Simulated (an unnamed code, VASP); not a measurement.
# GaP in two plane-wave programs, part 2 of 2

Aim: how closely do two programs agree when they are given the same cell, functional and k mesh? The cell is taken from a series of runs on this material, whose earlier steps may have relaxed, scaled, displaced or heated it; both programs get it as it stands.

VASP 6.6.1 and the unnamed code.

So far: The structure; the unnamed code: relaxation of cell and atoms, LDA.

**3. VASP: relaxation of cell and atoms, LDA**

Level of this step: LDA; plane waves and PAW (P, Ga_d) (VASP).

The same cell, functional (in two slightly different forms) and mesh now go to VASP, with its own data sets.

Lines of VASP's logs that name or quote its potential files are left out.

File INCAR:

```
SYSTEM = GaP
PREC = Accurate
ENCUT = 500
EDIFF = 1E-07
NELM = 120
ISMEAR = 0
SIGMA = 0.01
LREAL = .FALSE.
ALGO = Normal
GGA = CA
NBANDS = 44
LORBIT = 11
LWAVE = .FALSE.
LCHARG = .FALSE.
ISIF = 3
IBRION = 2
NSW = 80
EDIFFG = -0.005
LASPH = .TRUE.
GGA_COMPAT = .FALSE.
NELMIN = 4
EFERMI = MIDGAP
KPAR = 2
```

File POSCAR:

```
GaP
1.0
    5.3914710000      0.0000000000      0.0000000000
    0.0000000000      5.3914710000      0.0000000000
    0.0000000000      0.0000000000      5.3914710000
P Ga
4 4
Direct
    0.2500000464      0.2500000464      0.2500000464
    0.7499999536      0.7499999536      0.2500000464
    0.7499999536      0.2500000464      0.7499999536
    0.2500000464      0.7499999536      0.7499999536
    0.0000000000      0.0000000000      0.0000000000
    0.5000000927      0.5000000927      0.0000000000
    0.5000000927      0.0000000000      0.5000000927
    0.0000000000      0.5000000927      0.5000000927
```

File KPOINTS:

```
Automatic mesh
0
Gamma
6 6 6
0 0 0
```

The projector-augmented-wave data sets are P and Ga_d (LDA family, release 64).

Started as:

```console
$ mpirun -np 2 vasp_std
```

Numbers of over 12 decimals in the logs are rounded to 6 here.

The program printed:

```text
[banner, memory and clock lines left out]
running    2 mpi-ranks, on    1 nodes
 distrk:  each k-point on    1 cores,    2 groups
 distr:  one band on    1 cores,    1 groups

 POSCAR found type information on POSCAR P Ga
 POSCAR found :  2 types and       8 ions
 LDA part: xc-table for (Slater(with rela. corr.)+CA(PZ))
 , standard interpolation
 POSCAR, INCAR and KPOINTS ok, starting setup
 FFT: planning ... GRIDC
 FFT: planning ... GRID_SOFT
 FFT: planning ... GRID
 WAVECAR not read
 entering main loop
       N       E                     dE             d eps       ncg     rms          rms(c)
DAV:   1     0.628634693539E+03    0.62863E+03   -0.32986E+04  1892   0.240E+03
DAV:   2     0.647356782009E+02   -0.56390E+03   -0.54709E+03  1856   0.599E+02
DAV:   3    -0.361922192175E+02   -0.10093E+03   -0.97156E+02  2044   0.179E+02
DAV:   4    -0.429088979389E+02   -0.67167E+01   -0.66728E+01  2184   0.456E+01
DAV:   5    -0.431428577375E+02   -0.23396E+00   -0.23345E+00  2548   0.817E+00    0.904E+00
DAV:   6    -0.420174009702E+02    0.11255E+01   -0.20520E+00  2656   0.154E+01    0.549E+00
DAV:   7    -0.418275973977E+02    0.18980E+00   -0.92662E-01  2100   0.389E+00    0.204E+00
DAV:   8    -0.418147064757E+02    0.12891E-01   -0.15653E-01  2216   0.407E+00    0.394E-01
DAV:   9    -0.418135016267E+02    0.12048E-02   -0.19449E-02  2328   0.194E+00    0.105E-01
DAV:  10    -0.418136693160E+02   -0.16769E-03   -0.31780E-03  2212   0.355E-01    0.665E-02
DAV:  11    -0.418136952150E+02   -0.25899E-04   -0.44012E-04  2532   0.165E-01    0.360E-02
DAV:  12    -0.418136902887E+02    0.49264E-05   -0.70625E-05  1940   0.528E-02    0.267E-02
DAV:  13    -0.418136906255E+02   -0.33687E-06   -0.28838E-06  2672   0.983E-03    0.259E-02
DAV:  14    -0.418136936048E+02   -0.29793E-05   -0.54361E-06  1968   0.122E-02    0.326E-02
DAV:  15    -0.418137024245E+02   -0.88197E-05   -0.11119E-05  1936   0.156E-02    0.406E-02
DAV:  16    -0.418136890193E+02    0.13405E-04   -0.26926E-05  1740   0.200E-02    0.165E-02
DAV:  17    -0.418136881811E+02    0.83818E-06   -0.67535E-06  2216   0.105E-02    0.579E-03
DAV:  18    -0.418136881413E+02    0.39745E-07   -0.32507E-07  1564   0.322E-03
   1 F= -.41813688E+02 E0= -.41813688E+02  d E =-.418137E+02
 curvature:   0.00 expect dE= 0.000E+00 dE for cont linesearch  0.000E+00
 trial: gam= 0.00000 g(F)=  0.676E-41 g(S)=  0.158E-03 ort = 0.000E+00 (trialstep = 0.100E+01)
 search vector abs. value=  0.158E-03
 bond charge predicted
       N       E                     dE             d eps       ncg     rms          rms(c)
DAV:   1    -0.418154396169E+02   -0.17514E-02   -0.24556E-02  2292   0.196E+00    0.243E-01
DAV:   2    -0.418141178236E+02    0.13218E-02   -0.32190E-03  2264   0.781E-01    0.113E-01
DAV:   3    -0.418137594437E+02    0.35838E-03   -0.57303E-04  2452   0.281E-01    0.216E-02
DAV:   4    -0.418137332139E+02    0.26230E-04   -0.10662E-04  2088   0.926E-02    0.204E-02
DAV:   5    -0.418137324634E+02    0.75048E-06   -0.66673E-06  2304   0.142E-02    0.271E-02
DAV:   6    -0.418137310503E+02    0.14131E-05   -0.40349E-06  1992   0.312E-02    0.451E-02
DAV:   7    -0.418137374053E+02   -0.63550E-05   -0.10229E-05  2572   0.384E-02    0.239E-01
DAV:   8    -0.418137290194E+02    0.83859E-05   -0.28722E-05  2444   0.766E-02    0.118E-02
DAV:   9    -0.418137290759E+02   -0.56518E-07   -0.11193E-06  2072   0.709E-03    0.374E-03
DAV:  10    -0.418137290835E+02   -0.75634E-08   -0.68803E-08  1008   0.184E-03
   2 F= -.41813729E+02 E0= -.41813729E+02  d E =-.409421E-04
 trial-energy change:   -0.000041  1 .order   -0.000045   -0.000158    0.000067
 step:   0.6753(harm=  0.7011)  dis= 0.00000  next Energy=   -41.813740 (dE=-0.520E-04)
 reached required accuracy - stopping structural energy minimisation
```

OUTCAR, selected parts (step 3):

```text
ion  position               nearest neighbor table
   1  0.250  0.250  0.250-   7 2.33   8 2.33   6 2.33   5 2.33
   2  0.750  0.750  0.250-   6 2.33   7 2.33   8 2.33   5 2.33
   3  0.750  0.250  0.750-   7 2.33   6 2.33   8 2.33   5 2.33
   4  0.250  0.750  0.750-   8 2.33   7 2.33   6 2.33   5 2.33
   5  0.000  0.000  0.000-   1 2.33   2 2.33   3 2.33   4 2.33
   6  0.500  0.500  0.000-   2 2.33   3 2.33   4 2.33   1 2.33
   7  0.500  0.000  0.500-   3 2.33   2 2.33   4 2.33   1 2.33
   8  0.000  0.500  0.500-   4 2.33   3 2.33   2 2.33   1 2.33

  LATTYP: Found a simple cubic cell.
 ALAT       =     5.3914710000

 Subroutine GETGRP returns: Found 24 space group operations
 (whereof 24 operations were pure point group operations)

The static configuration has the point symmetry T_d .

 Found     20 irreducible k-points:

   k-points           NKPTS =     20   k-points in BZ     NKDIM =     20   number of bands    NBANDS=     44

   dimension x,y,z NGX =    40 NGY =   40 NGZ =   40
   dimension x,y,z NGXF=    80 NGYF=   80 NGZF=   80

   ENCUT  =  500.0 eV  36.75 Ry    6.06 a.u.   9.83  9.83  9.83*2*pi/ulx,y,z

   NELECT =      72.0000    total number of electrons

 k-points in reciprocal lattice and weights: Automatic mesh
   0.00000000  0.00000000  0.00000000       0.005
   0.16666667  0.00000000  0.00000000       0.028
   0.33333333  0.00000000  0.00000000       0.028
   0.50000000  0.00000000  0.00000000       0.014
   0.16666667  0.16666667  0.00000000       0.056
   0.33333333  0.16666667  0.00000000       0.111
   0.50000000  0.16666667  0.00000000       0.056
   0.33333333  0.33333333  0.00000000       0.056
   0.50000000  0.33333333  0.00000000       0.056
[...]
0.50000000  0.50000000  0.33333333       0.028
   0.50000000  0.50000000  0.50000000       0.005

 average (electrostatic) potential at core
       1 -84.3288       2 -84.3288       3 -84.3288       4 -84.3288       5 -66.2785
       6 -66.2785       7 -66.2785       8 -66.2785

 E-fermi :   5.5233

 k-point     1 :       0.0000    0.0000    0.0000
  band No.  band energies     occupation
    ...
     32       2.0107      2.00000
     33       2.0107      2.00000
     34       4.8280      2.00000
     35       4.8280      2.00000
     36       4.8280      2.00000
     37       6.2626      0.00000
     38       6.2626      0.00000
     39       6.2626      0.00000
     40       6.4815      0.00000
     41       6.4815      0.00000
    ...

 k-point     2 :       0.1667    0.0000    0.0000
  band No.  band energies     occupation
    ...
     32       2.1317      2.00000
     33       2.1318      2.00000
     34       3.9515      2.00000
     35       4.4773      2.00000
     36       4.4773      2.00000
     37       6.2185      0.00000
     38       6.8235      0.00000
     39       6.8235      0.00000
     40       6.8470      0.00000
     41       7.0469      0.00000
    ...

 k-point     3 :       0.3333    0.0000    0.0000
  band No.  band energies     occupation
    ...
     32       2.4872      2.00000
     33       2.4872      2.00000
     34       2.5393      2.00000
     35       3.7626      2.00000
     36       3.7626      2.00000
     37       6.3983      0.00000
     38       7.4827      0.00000
     39       7.5970      0.00000
     40       8.1705      0.00000
     41       8.1705      0.00000
    ...

  Total       -0.0398682     -0.0398682     -0.0398682     -0.0000000      0.0000000     -0.0000000
  in kB       -0.4068936     -0.4068936     -0.4068936     -0.0000000      0.0000000     -0.0000000
  external PRESSURE =      -0.4068936 kB  Pullay stress =       0.0000000 kB

  energy-cutoff  :      500.00
  volume of cell :      156.98
      direct lattice vectors                 reciprocal lattice vectors
     5.394511029  0.000000000  0.000000000     0.185373613  0.000000000  0.000000000
    -0.000000000  5.394511029  0.000000000    -0.000000000  0.185373613 -0.000000000
    -0.000000000  0.000000000  5.394511029     0.000000000 -0.000000000  0.185373613

 POSITION                                       TOTAL-FORCE (eV/Angst)
 -----------------------------------------------------------------------------------
      1.34863      1.34863      1.34863        -0.000000     -0.000000     -0.000000
      4.04588      4.04588      1.34863        -0.000000     -0.000000     -0.000000
      4.04588      1.34863      4.04588        -0.000000     -0.000000     -0.000000
      1.34863      4.04588      4.04588        -0.000000     -0.000000     -0.000000
     -0.00000      5.39451      5.39451         0.000000      0.000000      0.000000
      2.69726      2.69726      0.00000         0.000000     -0.000000     -0.000000
      2.69726      0.00000      2.69726         0.000000      0.000000     -0.000000
      5.39451      2.69726      2.69726        -0.000000      0.000000      0.000000
 -----------------------------------------------------------------------------------
    total drift:                               -0.000347     -0.000347     -0.000347

  FREE ENERGIE OF THE ION-ELECTRON SYSTEM (eV)
  ---------------------------------------------------
  free  energy   TOTEN  =       -41.8137290835 eV

  energy  without entropy=      -41.8137290835  energy(sigma->0) =      -41.81372908

 reached required accuracy - stopping structural energy minimisation

 total charge
# of ion       s       p       d       tot
------------------------------------------
    1        1.023   1.533   0.000   2.556
    2        1.023   1.533   0.000   2.556
    3        1.023   1.533   0.000   2.556
    4        1.023   1.533   0.000   2.556
    5        0.878   0.893  10.017  11.788
    6        0.878   0.893  10.017  11.788
    7        0.878   0.893  10.017  11.788
    8        0.878   0.893  10.017  11.788
--------------------------------------------------
tot          7.603   9.703  40.068  57.375

[... 3 further parts left out ...]
```

CONTCAR:

```
GaP
   1.00000000000000
     5.3945110291915785    0.0000000000000000    0.0000000000000000
    -0.0000000000000000    5.3945110291915785    0.0000000000000000
    -0.0000000000000000    0.0000000000000000    5.3945110291915785
  P               Ga
     4     4
Direct
     0.2500000463999967    0.2500000463999967    0.2500000463999967
     0.7499999536000033    0.7499999536000033    0.2500000463999967
     0.7499999536000033    0.2500000463999967    0.7499999536000033
     0.2500000463999967    0.7499999536000033    0.7499999536000033
     0.0000000000000000    1.0000000000000000    1.0000000000000000
     0.5000000926999988    0.5000000926999988    0.0000000000000000
     0.5000000926999988    0.0000000000000000    0.5000000926999988
     1.0000000000000000    0.5000000926999988    0.5000000926999988
```

**4. Differences**

Known differences besides the potentials themselves: the two LDA forms differ slightly; fixed occupations in the unnamed code, narrow Gaussian smearing in VASP; the cutoff is 420 eV in the unnamed code and 500 eV in VASP; VASP's log shows a relativistic correction to its local exchange, the unnamed code's none; the unnamed code adds a Pulay correction to the stress that steers its cell, VASP none. Total energies have different zeros and are not compared.

Compared:

```
                                         quantity  unnamed   VASP  difference
                                      volume (Å³)  156.72  156.98     -0.17 %
edge a after relaxation, in the typed setting (Å)   5.391   5.394     -0.06 %
```

**5. Outcome**

```json
{
 "difference in volume (relaxation of cell and atoms, LDA)": "-0.17 %"
}
```

What this shows: The difference in volume is -0.17 % (relaxation of cell and atoms, LDA), within the 1.2 % picked in this series as the mark of a large difference, as far as the stopping tolerances let one tell. 1 further pair of this series is not shown here. Such differences can come from data sets, numerical settings and the points named under the comparisons, not from the functional's error against experiment.

[Lines on the potential files, build, host, timing and source positions are cut from VASP's logs without a mark.]

[Logs are printed without paths, hosts, clocks, repeated set-up lines and the standing remarks that a program may print on its own settings, such as how far it seeks lower states.]

[Hosts, paths, dates, database ids (printed as entryN), source tags and the programs' standing remarks are cut or masked in the printed files.]

[VASP runs that did not converge can be left out without a line of their own.]
